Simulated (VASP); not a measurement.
```
Nb16O
1.0
    6.61722     0.00000     0.00000
    3.30861     4.67908     0.00000
    0.00000     0.00000    21.05515
Nb O
16 1
Direct
  0.75000   0.50000   0.33476
  0.25000   0.50000   0.33476
  0.75000   0.00000   0.33475
  0.25000   0.00000   0.33467
  0.00022   0.00000   0.44295
  0.49978   0.00000   0.44295
  0.99997   0.50005   0.44320
  0.50003   0.49995   0.44320
  0.75000   0.50000   0.55710
  0.25000   0.50000   0.55710
  0.75000   0.00000   0.55525
  0.25000   0.00000   0.55701
  0.01082   0.00000   0.67348
  0.48918   0.00000   0.67348
  0.00229   0.49542   0.66633
  0.49771   0.50458   0.66633
  0.25000   0.00000   0.73150
```

Level of theory: PBE GGA, VASP's PBE PAW potentials (set 64) (plane waves; VASP). Numerical set-up: PREC = Normal, EDIFF = 1E-5, 400 eV cut-off, 5×6×1 Γ-centred mesh, first-order Methfessel-Paxton smearing of 0.10 eV, potentials Nb_sv O.

The cell is held fixed and only the ions move, within the symmetry of the start.

Q: The ions are relaxed. Predict the relaxed structure.

A: 
```
Nb16O
1.0
    6.61722     0.00000     0.00000
    3.30861     4.67908     0.00000
    0.00000     0.00000    21.05515
Nb O
16 1
Direct
  0.75000   0.50000   0.33945
  0.25000   0.50000   0.33945
  0.75000   0.00000   0.33926
  0.25000   0.00000   0.33982
  0.99924   0.00000   0.44515
  0.50076   0.00000   0.44515
  0.00020   0.49961   0.44584
  0.49980   0.50039   0.44584
  0.75000   0.50000   0.55847
  0.25000   0.50000   0.55847
  0.75000   0.00000   0.55589
  0.25000   0.00000   0.55598
  0.99894   0.00000   0.66578
  0.50106   0.00000   0.66578
  0.00313   0.49374   0.66387
  0.49687   0.50626   0.66387
  0.25000   0.00000   0.72073
```

Q: How much energy does the relaxation gain?

A: The energy (σ→0) changes by -16.3 meV/atom, in 19 ionic steps.

```tsv
step	E(σ→0) (eV)	max force (eV/Å)	pressure (GPa)	volume (Å³)
1	-164.6096	1.116	-3.57	651.92
2	-164.7122	0.933	-3.60	651.92
3	-164.7250	1.187	-3.57	651.92
4	-164.7961	0.608	-3.20	651.92
5	-164.8241	0.320	-2.80	651.92
6	-164.8512	0.170	-2.66	651.92
7	-164.8665	0.176	-2.50	651.92
8	-164.8679	0.199	-2.44	651.92
9	-164.8776	0.202	-2.26	651.92
10	-164.8777	0.205	-2.25	651.92
11	-164.8839	0.078	-1.95	651.92
12	-164.8839	0.078	-1.97	651.92
13	-164.8855	0.043	-1.91	651.92
14	-164.8858	0.036	-1.89	651.92
15	-164.8857	0.053	-1.84	651.92
16	-164.8858	0.041	-1.87	651.92
17	-164.8863	0.046	-1.86	651.92
18	-164.8863	0.031	-1.86	651.92
19	-164.8862	0.023	-1.86	651.92
```

The cell is a thin slab with vacuum, built from Nb (bcc): (110) face, O adsorbed at the long-bridge site, where symmetry keeps it from moving sideways; other sites were not tried here.
